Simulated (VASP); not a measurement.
A run of VASP 6.6.1:

INCAR

```
PREC = Accurate ; ENCUT = 520
EDIFF = 1E-6 ; ISMEAR = 0
SIGMA = 0.05 ; LREAL = False
LASPH = True ; NELM = 150
ALGO = Normal ; ISIF = 2
LWAVE = False ; LCHARG = True
ISPIN = 2 ; MAGMOM = 4 0
LORBIT = 11 ; LMAXMIX = 6
LDAU = True ; LDAUTYPE = 2
LDAUL = 3 -1 ; LDAUU = 6 0
LDAUJ = 0 0 ; LDAUPRINT = 1
GGA = PE ; LELF = True
LVHAR = True ; NBANDS = 24
```

Contents of KPOINTS:

```
Automatic mesh
0
Gamma
  8 8 8
```

The input POSCAR:

```
HoN
1.0
    0.0000000000      2.4350020871      2.4350020871
    2.4350020871      0.0000000000      2.4350020871
    2.4350020871      2.4350020871      0.0000000000
Ho N
1 1
Direct
    0.5000000000      0.5000000000      0.5000000000
    0.0000000000      0.0000000000      0.0000000000
```

Potentials or basis: VASP PAW PBE potentials, release 64 (Ho, N).

The run is started by

```console
$ cat potpaw_PBE.64/Ho/POTCAR potpaw_PBE.64/N/POTCAR > POTCAR
$ mpirun -np 1 vasp_std > vasp.out
```

Hardware: 1 thread of Intel(R) Xeon(R) Platinum 8488C (Sapphire Rapids) (shared host).

Question: How long does it take, and how much memory?

Answer: It took 5.2 min on 1 thread of Intel(R) Xeon(R) Platinum 8488C (Sapphire Rapids), with other jobs on the host, peak memory 0.22 GiB. Counts: scf iterations 105, k points 29.
